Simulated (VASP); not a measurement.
Here is the system:

```
CELL_PARAMETERS angstrom
      5.18141     0.00000     0.00000
      0.00000     3.66381     0.00000
      0.00000     0.00000    26.11229
ATOMIC_POSITIONS crystal
  Be 0.00000 0.00000 0.67539
  Be 0.50000 0.50000 0.60523
  Be 0.00000 0.00000 0.53508
  Be 0.50000 0.50000 0.46492
  Be 0.00000 0.00000 0.39477
  Be 0.50000 0.50000 0.32461
  Se 0.25000 0.00000 0.60523
  Se 0.75000 0.50000 0.67539
  Se 0.25000 0.00000 0.46492
  Se 0.75000 0.50000 0.53508
  Se 0.25000 0.00000 0.32461
  Se 0.75000 0.50000 0.39477
```

Computed with PBE GGA, VASP's PBE PAW potentials (set 64) (plane waves; VASP). Settings: PREC = Normal, EDIFF = 1E-5, 400 eV cut-off, 4×6×1 Γ-centred mesh, Gaussian smearing of 0.050 eV, potentials Be Se.

Task: The ions are relaxed. Predict the relaxed structure.

Result: 
```
CELL_PARAMETERS angstrom
      5.18141     0.00000     0.00000
      0.00000     3.66381     0.00000
      0.00000     0.00000    26.11229
ATOMIC_POSITIONS crystal
  Be 0.94327 0.00000 0.65873
  Be 0.51622 0.50000 0.60819
  Be 0.01447 0.00000 0.53414
  Be 0.51447 0.50000 0.46586
  Be 0.01622 0.00000 0.39181
  Be 0.44327 0.50000 0.34127
  Se 0.26489 0.00000 0.60513
  Se 0.74884 0.50000 0.68051
  Se 0.26230 0.00000 0.46411
  Se 0.76229 0.50000 0.53589
  Se 0.24884 0.00000 0.31949
  Se 0.76489 0.50000 0.39487
```

Task: How much energy does the relaxation gain?

Result: The energy (σ→0) changes by -95.3 meV/atom, in 16 ionic steps.

The cell is a thin slab with vacuum, built from BeSe (zinc blende): (110) face.
